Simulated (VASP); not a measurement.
A convergence study with VASP on PbO (litharge): a few settings are varied, all else stays as given below, so the limit is that of these other settings.

```yaml
crystal:
  lattice:
    - [3.98000, 0.00000, 0.00000]
    - [0.00000, 3.98000, 0.00000]
    - [0.00000, 0.00000, 5.02000]
  atoms:
    - { symbol: Pb, position: [0.50000, 0.00000, 0.76500] }
    - { symbol: Pb, position: [0.00000, 0.50000, 0.23500] }
    - { symbol: O, position: [0.50000, 0.50000, 0.00000] }
    - { symbol: O, position: [0.00000, 0.00000, 0.00000] }
```

Method: PBE GGA, VASP's PBE PAW potentials (set 64) (plane waves; VASP). The last row used: 700 eV cut-off, 12×12×10 Γ-centred mesh, second-order Methfessel-Paxton smearing of 0.40 eV, potentials Pb_d O.

Unless said otherwise, spin-orbit coupling is left out, though it shifts the bands of the heavy elements here. Gaps are read on the run's mesh, which can miss a band edge.

| setting | E (eV/atom) | pressure (GPa) | largest force (eV/Å) | gap on the mesh (eV) | irreducible k-points |
|---|---|---|---|---|---|
| ISMEAR = -1, SIGMA = 0.01, 3×3×2 mesh | -5.3574 | 4.65 | 0.508 | 1.956 | 6 |
| ISMEAR = -1, SIGMA = 0.1, 3×3×2 mesh | -5.3574 | 4.65 | 0.508 | 1.956 | 6 |
| ISMEAR = 0, SIGMA = 0.01, 3×3×2 mesh | -5.3574 | 4.65 | 0.508 | 1.956 | 6 |
| ISMEAR = 0, SIGMA = 0.2, 3×3×2 mesh | -5.3574 | 4.65 | 0.508 | 1.956 | 6 |
| ISMEAR = 1, SIGMA = 0.05, 3×3×2 mesh | -5.3574 | 4.65 | 0.508 | 1.956 | 6 |
| ISMEAR = 1, SIGMA = 0.2, 3×3×2 mesh | -5.3573 | 4.65 | 0.508 | 1.956 | 6 |
| ISMEAR = 2, SIGMA = 0.05, 3×3×2 mesh | -5.3574 | 4.65 | 0.508 | 1.956 | 6 |
| ISMEAR = 2, SIGMA = 0.2, 3×3×2 mesh | -5.3573 | 4.65 | 0.508 | 1.956 | 6 |
| ISMEAR = -1, SIGMA = 0.01, 6×6×5 mesh | -5.3568 | 4.67 | 0.469 | 1.268 | 30 |
| ISMEAR = -1, SIGMA = 0.2, 6×6×5 mesh | -5.3563 | 4.67 | 0.474 | 1.270 | 30 |
| ISMEAR = 0, SIGMA = 0.01, 6×6×5 mesh | -5.3568 | 4.67 | 0.469 | 1.268 | 30 |
| ISMEAR = 0, SIGMA = 0.4, 6×6×5 mesh | -5.3568 | 4.67 | 0.470 | 1.268 | 30 |
| ISMEAR = 1, SIGMA = 0.05, 6×6×5 mesh | -5.3568 | 4.67 | 0.469 | 1.268 | 30 |
| ISMEAR = 1, SIGMA = 0.4, 6×6×5 mesh | -5.3566 | 4.66 | 0.472 | 1.269 | 30 |
| ISMEAR = 2, SIGMA = 0.05, 6×6×5 mesh | -5.3568 | 4.67 | 0.469 | 1.268 | 30 |
| ISMEAR = 2, SIGMA = 0.4, 6×6×5 mesh | -5.3565 | 4.67 | 0.470 | 1.268 | 30 |
| ISMEAR = -1, SIGMA = 0.05, 12×12×10 mesh | -5.3568 | 4.67 | 0.470 | 1.256 | 168 |
| ISMEAR = -1, SIGMA = 0.2, 12×12×10 mesh | [?] | 4.67 | 0.474 | [?] | 168 |
| ISMEAR = 0, SIGMA = 0.1, 12×12×10 mesh | -5.3568 | 4.67 | 0.470 | 1.256 | 168 |
| ISMEAR = 0, SIGMA = 0.4, 12×12×10 mesh | -5.3568 | 4.67 | 0.470 | 1.256 | 168 |
| ISMEAR = 1, SIGMA = 0.1, 12×12×10 mesh | -5.3568 | 4.67 | 0.470 | 1.256 | 168 |
| ISMEAR = 1, SIGMA = 0.4, 12×12×10 mesh | -5.3566 | 4.65 | 0.474 | 1.256 | 168 |
| ISMEAR = 2, SIGMA = 0.1, 12×12×10 mesh | -5.3568 | 4.67 | 0.470 | 1.256 | 168 |
| ISMEAR = 2, SIGMA = 0.4, 12×12×10 mesh | -5.3566 | 4.67 | 0.473 | 1.256 | 168 |

Task: Complete the blanks.

Result: 
- ISMEAR = -1, SIGMA = 0.2, 12×12×10 mesh, E (eV/atom): -5.3564
- ISMEAR = -1, SIGMA = 0.2, 12×12×10 mesh, gap on the mesh (eV): 1.257

Left out are rungs that failed or repeat a setting and relaxations that didn't move; long series are thinned to 24 rows.

The compound is PbO in the litharge structure. The cell was not relaxed at this level, forces remain on its atoms.
